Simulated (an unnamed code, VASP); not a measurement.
# WO2: VASP beside the unnamed code, part 2 of 3

One calculation is typed for both programs; each brings its own data sets. How far apart do they land? The cell is taken from a series of runs on this material, whose earlier steps may have relaxed, scaled, displaced or heated it; both programs get it as it stands.

VASP 6.6.1 and the unnamed code.

So far: Set-up; the unnamed code: zone-centre phonons, LDA, pair 1.

## 3. VASP: zone-centre phonons, LDA, pair 1

Level of this step: LDA, no spin polarisation; plane waves and PAW (W, O) (VASP).

The same cell, functional (in two slightly different forms), mesh and smearing now go to VASP, with its own data sets.

Lines of VASP's logs that name or quote its potential files are left out.

Input file INCAR:

```
SYSTEM = WO2
PREC = Accurate
ENCUT = 600
EDIFF = 1E-08
NELM = 120
ISMEAR = 1
SIGMA = 0.2
LREAL = .FALSE.
ALGO = Normal
GGA = PW92
NBANDS = 15
LASPH = .TRUE.
LORBIT = 11
LWAVE = .FALSE.
LCHARG = .FALSE.
ISIF = 2
IBRION = 8
GGA_COMPAT = .FALSE.
NELMDL = -8
KPAR = 2
```

Input file POSCAR:

```
WO2
1.0
    2.8545574223      0.0000000000      0.0000000000
   -1.4272787112      2.5462828215      0.0000000000
    0.0000000000      0.0000000000     28.3080000000
W O
1 2
Direct
    0.0000000000      0.0000000000      0.3532570298
    0.3261709954      0.6523419908      0.3941966944
    0.6738290046      0.3476580092      0.3123173652
```

Input file KPOINTS:

```
Automatic mesh
0
Gamma
18 18 1
0 0 0
```

Potentials, in the order of the species: W and O (LDA family, release 64).

Launch:

```sh
mpirun -np 2 vasp_std
```

Numbers of over 12 decimals in the logs are rounded to 6 here.

Log:

```text
[banner, memory and clock lines left out]
running    2 mpi-ranks, on    1 nodes
 distrk:  each k-point on    1 cores,    2 groups
 distr:  one band on    1 cores,    1 groups

 POSCAR found type information on POSCAR W O
 POSCAR found :  2 types and       3 ions
|                                                                             |
|               ----> ADVICE to this user running VASP <----                  |
|                                                                             |
|     You enforced a specific xc type in the INCAR file but a different       |
|     [... a line on the potential file left out ...]
|     I HOPE YOU KNOW WHAT YOU ARE DOING!                                     |
|                                                                             |

 LDA part: xc-table for (Slater(with rela. corr.)+PW92), standard interpolation
 POSCAR, INCAR and KPOINTS ok, starting setup
 FFT: planning ... GRIDC
 FFT: planning ... GRID_SOFT
 FFT: planning ... GRID
 WAVECAR not read
 entering main loop
       N       E                     dE             d eps       ncg     rms          rms(c)
DAV:   1     0.176500309754E+03    0.17650E+03   -0.69954E+03  2738   0.983E+02
DAV:   2    -0.110486200210E+02   -0.18755E+03   -0.17245E+03  4779   0.213E+02
DAV:   3    -0.347024038706E+02   -0.23654E+02   -0.23351E+02  3801   0.987E+01
DAV:   4    -0.351249792842E+02   -0.42258E+00   -0.42038E+00  3677   0.154E+01
DAV:   5    -0.351306602313E+02   -0.56809E-02   -0.56706E-02  3633   0.160E+00
DAV:   6    -0.351307576535E+02   -0.97422E-04   -0.97412E-04  3719   0.212E-01
DAV:   7    -0.351307600235E+02   -0.23699E-05   -0.23700E-05  3822   0.283E-02
DAV:   8    -0.351307601036E+02   -0.80144E-07   -0.79898E-07  3705   0.476E-03    0.381E+01
DAV:   9    -0.309084554640E+02    0.42223E+01   -0.17884E+01  3507   0.375E+01    0.126E+01
DAV:  10    -0.306463624021E+02    0.26209E+00   -0.37070E+00  3185   0.188E+01    0.128E+01
DAV:  11    -0.304133683358E+02    0.23299E+00   -0.61774E-01  3620   0.814E+00    0.413E+00
DAV:  12    -0.303974478557E+02    0.15920E-01   -0.60179E-02  3416   0.253E+00    0.847E-01
DAV:  13    -0.303974253620E+02    0.22494E-04   -0.20842E-03  3955   0.367E-01    0.411E-01
DAV:  14    -0.303972868042E+02    0.13856E-03   -0.99738E-04  3689   0.255E-01    0.189E-01
[...]
DAV:  22    -0.303973865577E+02   -0.82077E-06   -0.97754E-09  3206   0.436E-04    0.410E-04
DAV:  23    -0.303973875636E+02   -0.10059E-05   -0.26297E-08  3088   0.557E-04    0.815E-04
DAV:  24    -0.303973879781E+02   -0.41448E-06   -0.10177E-08  3151   0.358E-04    0.410E-05
DAV:  25    -0.303973881021E+02   -0.12402E-06   -0.13957E-09  3003   0.149E-04    0.404E-05
DAV:  26    -0.303973881548E+02   -0.52720E-07   -0.50090E-10  2905   0.934E-05    0.161E-05
DAV:  27    -0.303973881996E+02   -0.44766E-07   -0.52289E-10  2443   0.984E-05    0.697E-05
DAV:  28    -0.303973882110E+02   -0.11452E-07   -0.40137E-11  2744   0.486E-05    0.164E-05
DAV:  29    -0.303973882153E+02   -0.42783E-08    0.22276E-11  2849   0.290E-05
   1 F= -.30397388E+02 E0= -.30397607E+02  d E =0.654884E-03
 Linear response reoptimize wavefunctions to high precision
DAV:   1    -0.303973882161E+02   -0.83946E-09    0.43466E-11  3171   0.136E-05
DAV:   2    -0.303973882161E+02    0.90949E-11    0.45346E-11  2709   0.427E-06
 Linear response DOF=           6
 Linear response progress:
  Degree of freedom:   1/  6
       N       E                     dE             d eps       ncg     rms          rms(c)
RMM:   1    -0.110378169959E+00   -0.11038E+00   -0.85780E-02  6093   0.206E+00
RMM:   2    -0.105421031770E+00    0.49571E-02   -0.46572E-03  4260   0.484E-01    0.170E-01
RMM:   3    -0.104880416857E+00    0.54061E-03   -0.28358E-04  4249   0.997E-02    0.975E-02
RMM:   4    -0.104764496057E+00    0.11592E-03   -0.40523E-04  4270   0.121E-01    0.113E-02
RMM:   5    -0.104821561518E+00   -0.57065E-04   -0.42142E-06  4634   0.134E-02    0.268E-03
RMM:   6    -0.104821056485E+00    0.50503E-06   -0.54700E-07  4536   0.398E-03    0.333E-04
RMM:   7    -0.104820923551E+00    0.13293E-06   -0.23754E-08  4850   0.625E-04    0.129E-04
RMM:   8    -0.104821025039E+00   -0.10149E-06   -0.49870E-09  4775   0.169E-04    0.284E-05
RMM:   9    -0.104821077435E+00   -0.52396E-07    0.89401E-09  4986   0.399E-05    0.128E-05
RMM:  10    -0.104821129156E+00   -0.51721E-07   -0.39751E-08  4832   0.183E-05    0.112E-06
RMM:  11    -0.104821131893E+00   -0.27367E-08    0.23932E-09  4565   0.393E-06    0.553E-07
 first order change of Fermi-energy   0.21795E-03
 force on displaced ion       1 direction 1 : -13.039   0.000   0.000
 Linear response progress:
  Degree of freedom:   2/  6
       N       E                     dE             d eps       ncg     rms          rms(c)
RMM:   1    -0.109604316638E+00   -0.10960E+00   -0.87371E-02  6148   0.207E+00
RMM:   2    -0.104490854574E+00    0.51135E-02   -0.47620E-03  4298   0.493E-01    0.175E-01
RMM:   3    -0.104106654654E+00    0.38420E-03   -0.24193E-04  4334   0.930E-02    0.101E-01
RMM:   4    -0.104116574863E+00   -0.99202E-05   -0.30603E-04  4457   0.110E-01    0.163E-02
RMM:   5    -0.104135151261E+00   -0.18576E-04   -0.85473E-06  4719   0.190E-02    0.775E-03
RMM:   6    -0.104181824741E+00   -0.46673E-04   -0.94643E-07  4567   0.657E-03    0.100E-03
[...]
RMM:   7    -0.155693044138E+00    0.63936E-05   -0.17051E-06  4536   0.684E-03    0.284E-03
RMM:   8    -0.155688095676E+00    0.49485E-05   -0.13741E-05  5012   0.166E-02    0.167E-03
RMM:   9    -0.155690734374E+00   -0.26387E-05   -0.12172E-06  4826   0.413E-03    0.748E-04
RMM:  10    -0.155693122280E+00   -0.23879E-05   -0.88261E-07  5087   0.311E-03    0.478E-04
RMM:  11    -0.155693838206E+00   -0.71593E-06   -0.39481E-07  5117   0.192E-03    0.268E-04
RMM:  12    -0.155694132942E+00   -0.29474E-06   -0.40811E-07  5273   0.176E-03    0.127E-04
RMM:  13    -0.155694171365E+00   -0.38423E-07    0.80214E-08  5177   0.668E-04    0.739E-05
RMM:  14    -0.155694079325E+00    0.92039E-07   -0.16393E-07  5172   0.392E-04    0.398E-05
RMM:  15    -0.155694074332E+00    0.49930E-08   -0.18639E-07  5113   0.242E-04    0.159E-05
RMM:  16    -0.155694164949E+00   -0.90616E-07   -0.24628E-07  5017   0.145E-04    0.112E-05
RMM:  17    -0.155694133213E+00    0.31736E-07   -0.80178E-08  5020   0.104E-04    0.337E-06
RMM:  18    -0.155694137782E+00   -0.45692E-08   -0.67965E-08  4874   0.363E-05    0.116E-06
 first order change of Fermi-energy   0.91501E-03
 force on displaced ion       1 direction 3 :  -0.000   0.550 -33.224
 Linear response progress:
  Degree of freedom:   4/  6
       N       E                     dE             d eps       ncg     rms          rms(c)
RMM:   1    -0.349984995433E+00   -0.34998E+00    0.30192E-01 10237   0.433E+00
RMM:   2    -0.344943633190E+00    0.50414E-02   -0.72371E-03  7479   0.667E-01    0.263E-01
RMM:   3    -0.346080954516E+00   -0.11373E-02   -0.48142E-04  7199   0.145E-01    0.149E-01
RMM:   4    -0.347677545551E+00   -0.15966E-02   -0.30768E-04  6778   0.126E-01    0.167E-02
RMM:   5    -0.347561769667E+00    0.11578E-03   -0.14620E-05  8347   0.259E-02    0.428E-03
RMM:   6    -0.347514407049E+00    0.47363E-04   -0.10459E-06  7956   0.663E-03    0.160E-03
RMM:   7    -0.347506142144E+00    0.82649E-05   -0.93440E-08  8578   0.185E-03    0.907E-04
RMM:   8    -0.347505090963E+00    0.10512E-05   -0.27603E-08  8967   0.516E-04    0.215E-04
RMM:   9    -0.347504984679E+00    0.10628E-06   -0.84895E-08  8725   0.131E-04    0.308E-05
RMM:  10    -0.347505031680E+00   -0.47001E-07    0.60050E-09  8858   0.352E-05    0.134E-05
RMM:  11    -0.347505014837E+00    0.16843E-07   -0.80461E-09  8936   0.152E-05    0.394E-06
RMM:  12    -0.347505019370E+00   -0.45335E-08   -0.65492E-09  8742   0.774E-06    0.221E-06
 first order change of Fermi-energy  -0.57437E-04
 force on displaced ion       2 direction 1 :  -8.401  -0.115   0.095
 Linear response progress:
  Degree of freedom:   5/  6
       N       E                     dE             d eps       ncg     rms          rms(c)
RMM:   1    -0.351065861914E+00   -0.35107E+00    0.31336E-01  5705   0.435E+00
RMM:   2    -0.346269040165E+00    0.47968E-02   -0.73252E-03  4171   0.684E-01    0.279E-01
RMM:   3    -0.347370128046E+00   -0.11011E-02   -0.48566E-04  4024   0.148E-01    0.159E-01
RMM:   4    -0.348977299239E+00   -0.16072E-02   -0.33396E-04  3879   0.131E-01    0.177E-02
RMM:   5    -0.348886102192E+00    0.91197E-04   -0.16767E-05  4670   0.281E-02    0.871E-03
RMM:   6    -0.348810633959E+00    0.75468E-04   -0.28943E-06  4483   0.113E-02    0.185E-03
RMM:   7    -0.348793200657E+00    0.17433E-04   -0.12567E-07  4453   0.232E-03    0.859E-04
RMM:   8    -0.348793401163E+00   -0.20051E-06   -0.17572E-08  4939   0.657E-04    0.179E-04
RMM:   9    -0.348792885317E+00    0.51585E-06   -0.11568E-09  4860   0.157E-04    0.472E-05
RMM:  10    -0.348792924636E+00   -0.39319E-07   -0.16786E-10  4906   0.674E-05    0.203E-05
RMM:  11    -0.348792959132E+00   -0.34496E-07   -0.81065E-09  4979   0.285E-05    0.923E-06
RMM:  12    -0.348792927872E+00    0.31260E-07   -0.65041E-10  4946   0.404E-05    0.717E-06
RMM:  13    -0.348792987433E+00   -0.59561E-07    0.70799E-09  5089   0.430E-05    0.413E-06
RMM:  14    -0.348792964478E+00    0.22956E-07    0.61534E-09  5123   0.242E-05    0.138E-06
RMM:  15    -0.348792960748E+00    0.37291E-08    0.43823E-09  4835   0.920E-06    0.968E-07
 first order change of Fermi-energy  -0.23962E+00
 force on displaced ion       2 direction 2 :   0.000  -8.555   0.110
 Linear response progress:
  Degree of freedom:   6/  6
       N       E                     dE             d eps       ncg     rms          rms(c)
RMM:   1    -0.410830321751E+00   -0.41083E+00    0.25334E-01  5481   0.430E+00
RMM:   2    -0.398677176335E+00    0.12153E-01   -0.68547E-03  4149   0.723E-01    0.592E-01
RMM:   3    -0.398961356184E+00   -0.28418E-03   -0.16349E-03  4620   0.273E-01    0.341E-01
RMM:   4    -0.400046555689E+00   -0.10852E-02   -0.79289E-04  4212   0.184E-01    0.118E-01
RMM:   5    -0.400091738831E+00   -0.45183E-04   -0.25969E-04  4666   0.108E-01    0.312E-02
RMM:   6    -0.399714802923E+00    0.37694E-03   -0.68527E-05  4610   0.585E-02    0.639E-03
RMM:   7    -0.399689738517E+00    0.25064E-04   -0.23015E-06  4772   0.933E-03    0.212E-03
RMM:   8    -0.399666769194E+00    0.22969E-04   -0.57591E-07  4549   0.345E-03    0.120E-03
RMM:   9    -0.399623199634E+00    0.43570E-04   -0.17254E-06  4841   0.531E-03    0.703E-04
RMM:  10    -0.399599677632E+00    0.23522E-04   -0.12157E-06  5112   0.400E-03    0.326E-04
RMM:  11    -0.399595283379E+00    0.43943E-05   -0.18072E-07  5036   0.139E-03    0.220E-04
RMM:  12    -0.399591231422E+00    0.40520E-05   -0.93565E-08  5170   0.894E-04    0.900E-05
RMM:  13    -0.399588797752E+00    0.24337E-05   -0.59088E-08  5252   0.674E-04    0.427E-05
RMM:  14    -0.399587962566E+00    0.83519E-06   -0.78949E-08  5153   0.235E-04    0.239E-05
RMM:  15    -0.399587334756E+00    0.62781E-06    0.48008E-08  5145   0.202E-04    0.123E-05
RMM:  16    -0.399587076352E+00    0.25840E-06   -0.64482E-09  5042   0.129E-04    0.645E-06
RMM:  17    -0.399587008676E+00    0.67676E-07    0.91970E-09  5029   0.631E-05    0.407E-06
RMM:  18    -0.399586956421E+00    0.52255E-07    0.61570E-09  5046   0.559E-05    0.138E-06
RMM:  19    -0.399586938672E+00    0.17748E-07   -0.24464E-09  4771   0.233E-05    0.125E-06
RMM:  20    -0.399586926896E+00    0.11776E-07    0.78824E-10  4545   0.126E-05    0.657E-07
RMM:  21    -0.399586916305E+00    0.10591E-07   -0.61508E-11  4493   0.105E-05    0.264E-07
RMM:  22    -0.399586914180E+00    0.21255E-08    0.33795E-11  4462   0.395E-06    0.130E-07
 first order change of Fermi-energy  -0.28580E+01
 force on displaced ion       2 direction 3 :  -0.000   0.112 -19.853
 Linear response finished
```

Hardware: 2 MPI ranks of AMD EPYC 7R43 (Zen 3), shared host.

From OUTCAR (step 3):

```text
ion  position               nearest neighbor table
   1  0.000  0.000  0.353-   3 2.03   2 2.03   3 2.04   2 2.04   3 2.04   2 2.04
   2  0.326  0.652  0.394-   1 2.03   1 2.04   1 2.04
   3  0.674  0.348  0.312-   1 2.03   1 2.04   1 2.04

  LATTYP: Found a base centered orthorhombic cell.
 ALAT       =     2.8545574223
 B/A-ratio  =     1.7840123317
 C/A-ratio  =     9.9167737103

 Subroutine GETGRP returns: Found  4 space group operations
 (whereof  2 operations were pure point group operations)

The static configuration has the point symmetry C_1h.
 The point group associated with its full space group is C_2h.

 Found     91 irreducible k-points:

   k-points           NKPTS =     91   k-points in BZ     NKDIM =     91   number of bands    NBANDS=     15

   dimension x,y,z NGX =    24 NGY =   24 NGZ =  240
   dimension x,y,z NGXF=    48 NGYF=   48 NGZF=  480

   ENCUT  =  600.0 eV  44.10 Ry    6.64 a.u.   5.70  5.83 56.54*2*pi/ulx,y,z

   NELECT =      18.0000    total number of electrons

 k-points in reciprocal lattice and weights: Automatic mesh
   0.00000000  0.00000000  0.00000000       0.003
   0.05555556  0.00000000  0.00000000       0.012
   0.11111111  0.00000000  0.00000000       0.012
   0.16666667  0.00000000  0.00000000       0.012
   0.22222222  0.00000000  0.00000000       0.012
   0.27777778  0.00000000  0.00000000       0.012
   0.33333333  0.00000000  0.00000000       0.012
   0.38888889 -0.00000000  0.00000000       0.012
   0.44444444  0.00000000  0.00000000       0.012
[...]
0.11111111  0.44444444  0.00000000       0.006
   0.00000000  0.50000000  0.00000000       0.003

 average (electrostatic) potential at core
       1 -51.9780       2 -82.0481       3 -82.0481

  Total       -1.1358005     -1.2489631      0.1830281      0.0000000      0.0171765     -0.0000000
  in kB       -8.8441891     -9.7253574      1.4251936      0.0000000      0.1337491     -0.0000000
  external PRESSURE =      -5.7147843 kB  Pullay stress =       0.0000000 kB

  energy-cutoff  :      600.00
  volume of cell :      205.76
      direct lattice vectors                 reciprocal lattice vectors
     2.854557422  0.000000000  0.000000000     0.350317003  0.196364676  0.000000000
    -1.427278711  2.546282822  0.000000000     0.000000000  0.392729351  0.000000000
     0.000000000  0.000000000 28.308000000     0.000000000  0.000000000  0.035325703

 POSITION                                       TOTAL-FORCE (eV/Angst)
 -----------------------------------------------------------------------------------
      0.00000      0.00000     10.00000         0.000000      0.000000      0.000000
     -0.00000      1.66105     11.15892        -0.000000      0.007303      0.115962
      1.42728      0.88524      8.84108         0.000000     -0.007303     -0.115962
 -----------------------------------------------------------------------------------
    total drift:                                0.000000     -0.000004      0.000003

 Eigenvectors and eigenvalues of the dynamical matrix
 ----------------------------------------------------

   1 f  =   18.776773 THz   117.977946 2PiTHz  626.325740 cm-1    77.654460 meV
             X         Y         Z           dx          dy          dz
      0.000000  0.000000 10.000000    -0.000000   -0.000000    0.000000
     -0.000000  1.661047 11.158920     0.000000   -0.003594   -0.707098
      1.427279  0.885236  8.841080    -0.000000    0.003594    0.707098

   2 f  =   17.269956 THz   108.510331 2PiTHz  576.063709 cm-1    71.422765 meV
             X         Y         Z           dx          dy          dz
      0.000000  0.000000 10.000000     0.000000   -0.010576    0.384759
     -0.000000  1.661047 11.158920    -0.000000    0.018194   -0.652375
      1.427279  0.885236  8.841080    -0.000000    0.018194   -0.652375

   3 f  =   12.751203 THz    80.118169 2PiTHz  425.334338 cm-1    52.734713 meV
             X         Y         Z           dx          dy          dz
      0.000000  0.000000 10.000000    -0.000000    0.000000   -0.000000
     -0.000000  1.661047 11.158920    -0.000000    0.707098   -0.003594
      1.427279  0.885236  8.841080     0.000000   -0.707098    0.003594

   4 f  =   12.529886 THz    78.727598 2PiTHz  417.952023 cm-1    51.819423 meV
             X         Y         Z           dx          dy          dz
      0.000000  0.000000 10.000000     0.000000   -0.000000   -0.000000
     -0.000000  1.661047 11.158920     0.707107    0.000000   -0.000000
      1.427279  0.885236  8.841080    -0.707107   -0.000000    0.000000

   5 f  =   10.815410 THz    67.955222 2PiTHz  360.763229 cm-1    44.728920 meV
             X         Y         Z           dx          dy          dz
      0.000000  0.000000 10.000000    -0.384943    0.000000    0.000000
     -0.000000  1.661047 11.158920     0.652617   -0.000000   -0.000000
      1.427279  0.885236  8.841080     0.652617   -0.000000   -0.000000

   6 f  =   10.753880 THz    67.568618 2PiTHz  358.710809 cm-1    44.474452 meV
             X         Y         Z           dx          dy          dz
      0.000000  0.000000 10.000000     0.000000    0.383508    0.010886
     -0.000000  1.661047 11.158920    -0.000000   -0.652743   -0.018103
      1.427279  0.885236  8.841080    -0.000000   -0.652743   -0.018103

   7 f/i=    0.001060 THz     0.006663 2PiTHz    0.035372 cm-1     0.004386 meV
             X         Y         Z           dx          dy          dz
      0.000000  0.000000 10.000000     0.922940    0.000000    0.000000
     -0.000000  1.661047 11.158920     0.272196    0.000000    0.000000
      1.427279  0.885236  8.841080     0.272196    0.000000    0.000000

   8 f/i=    0.001987 THz     0.012485 2PiTHz    0.066282 cm-1     0.008218 meV
             X         Y         Z           dx          dy          dz
      0.000000  0.000000 10.000000    -0.000000    0.135851    0.912895
     -0.000000  1.661047 11.158920    -0.000000    0.040054    0.269220
      1.427279  0.885236  8.841080    -0.000000    0.040054    0.269220

   9 f/i=    0.016412 THz     0.103123 2PiTHz    0.547462 cm-1     0.067877 meV
             X         Y         Z           dx          dy          dz
      0.000000  0.000000 10.000000     0.000000   -0.913430    0.135887
     -0.000000  1.661047 11.158920     0.000000   -0.268311    0.039993
      1.427279  0.885236  8.841080     0.000000   -0.268311    0.039993

 ELASTIC MODULI CONTR FROM IONIC RELAXATION (kBar)
 Direction    XX          YY          ZZ          XY          YZ          ZX
 --------------------------------------------------------------------------------
 XX        -497.9753     -7.8882   -338.3196      0.0000    223.8076     -0.0000
 YY          -7.8882   -511.7416   -360.9465      0.0000   -218.1171      0.0000
 ZZ        -338.3196   -360.9465   -476.9937      0.0000     -2.0086      0.0000
 XY           0.0000      0.0000      0.0000   -155.4402      0.0000    190.4142
 YZ         223.8076   -218.1171     -2.0086      0.0000   -196.6241      0.0000
 ZX          -0.0000      0.0000      0.0000    190.4142      0.0000   -233.2572
 --------------------------------------------------------------------------------
```

This run has no spin polarisation, so a moment on W, if there is one, isn't seen.

## 4. Differences

Known differences besides the potentials themselves: the unnamed code cuts the interaction across the vacuum, VASP repeats the sheet without a dipole correction; the data sets hold 26 valence electrons in the unnamed code (on its PAW soft_1 files) and 18 in VASP; the cutoff is 420 eV in the unnamed code and 600 eV in VASP; VASP's log shows a relativistic correction to its local exchange, the unnamed code's none. Total energies have different zeros and are not compared.

The two programs side by side:

```
             quantity  unnamed  VASP  difference
optical mode 1 (cm⁻¹)   342.2  358.7     -4.59 %
optical mode 2 (cm⁻¹)   348.5  360.8     -3.41 %
optical mode 3 (cm⁻¹)   403.2  418.0     -3.52 %
optical mode 4 (cm⁻¹)   414.1  425.3     -2.63 %
optical mode 5 (cm⁻¹)   566.9  576.1     -1.59 %
optical mode 6 (cm⁻¹)   615.4  626.3     -1.75 %
```

Modes are paired by rising frequency, not by their patterns, so a pair may set unlike modes beside each other; they are those without the splitting of longitudinal modes. Where the cell holds vacuum, a pressure given here is an average over it and none of the material.

(Part 2 of 3 ends here.)

[Lines on the potential files, build, host, timing and source positions are cut from VASP's logs without a mark.]

[Logs are printed without paths, hosts, clocks, repeated set-up lines and the standing remarks that a program may print on its own settings, such as how far it seeks lower states.]

[Hosts, paths, dates, database ids (printed as entryN), source tags and the programs' standing remarks are cut or masked in the printed files.]

[VASP runs that did not converge can be left out without a line of their own.]
